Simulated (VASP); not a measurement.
A 63-atom supercell of PbTe (rock salt) holds Te vacancy in charge state +1. It is relaxed twice, with the total moment held at 1 and at 3 μB. Method: PBE GGA, VASP's PBE PAW potentials (set 64) (plane waves; VASP). Numerical set-up: PREC = Normal, LREAL = Auto, ISYM = 0, NELECT = 313.0, EDIFF = 1E-5, 400 eV cut-off, 1×1×1 Γ-centred mesh, Gaussian smearing of 0.050 eV, potentials Te Pb.

The cell is charged, with a uniform compensating background. The supercell is sampled at Γ alone, which is coarse: total energies, pressure and levels can be off, energies of defects by several tenths of an eV. Spin–orbit coupling is left out. It is strong in Pb and narrows PbTe's gap greatly, so the splitting between the spin states holds only for this scalar-relativistic level.

Which spin state lies lower, and by how much?

The state with 1 μB lies lower, by 0.73 eV. In the 3 μB state the moment is spread over the atoms of the whole cell, not held at the vacancy. The splitting is thus mostly the cost of lifting an electron across the gap in this small cell, not that of a spin flip on a localised defect level.

The cell is a supercell with a defect, built from PbTe (rock salt).
